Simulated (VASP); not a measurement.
Level of theory: PBE GGA, VASP's PBE PAW potentials (set 64) (plane waves; VASP).

VASP input:

**KPOINTS**
```
Automatic mesh
0
Gamma
8 8 8
0 0 0
```

### INCAR
```
# general
SYSTEM =FeO
PREC   =Accurate
ENCUT  =520
LREAL  =F
LASPH  =T

# electronic loop
EDIFF  =1E-6
NELM   =100
ALGO   =Normal
LMAXMIX=4

# smearing
ISMEAR =0
SIGMA  =0.05

# functional
GGA    =PE

# spin
ISPIN  =2
MAGMOM =4.0 -4.0 2*0.0
NUPDOWN=0

# ions
ISIF   =2

# output
LWAVE  =F
LCHARG =F
LORBIT =10
```

POSCAR:
```
FeO
1
    4.4166000000     2.2083000000     2.2083000000
    2.2083000000     4.4166000000     2.2083000000
    2.2083000000     2.2083000000     4.4166000000
Fe O
2 2
Direct
  0.0000000000   0.0000000000   0.0000000000
  0.5000000000   0.5000000000   0.5000000000
  0.2500000000   0.2500000000   0.2500000000
  0.7500000000   0.7500000000   0.7500000000
```

POTCAR, in this order: Fe O (PBE.64 set). Program: vasp_std.

Task: Predict the energy per atom (σ→0), pressure.

Result: 
```yaml
energy per atom (σ→0): -7.418 eV/atom
pressure: -12.26 GPa
```

File OSZICAR:
```
...
DAV:  11    -0.296734075273E+02   -0.19955E-03   -0.36950E-02  7296   0.224E+00    0.202E-01
DAV:  12    -0.296736157729E+02   -0.20825E-03   -0.13526E-03  5782   0.412E-01    0.118E-01
DAV:  13    -0.296737323843E+02   -0.11661E-03   -0.44553E-04  6966   0.245E-01    0.911E-02
DAV:  14    -0.296737220584E+02    0.10326E-04   -0.15075E-04  7546   0.175E-01    0.407E-02
DAV:  15    -0.296737300332E+02   -0.79748E-05   -0.48621E-05  7042   0.866E-02    0.229E-02
DAV:  16    -0.296737307713E+02   -0.73811E-06   -0.14451E-05  5686   0.675E-02    0.677E-03
DAV:  17    -0.296737311101E+02   -0.33883E-06   -0.34895E-06  4310   0.334E-02
   1 F= -.29673731E+02 E0= -.29670221E+02  d E =-.701946E-02  mag=     0.0000
```

The compound is FeO in the rock salt, AFM-II order structure. The cell was not relaxed at this level. The run is one of a series of settings (NUPDOWN = 0 against the base run), some of them coarse on purpose.
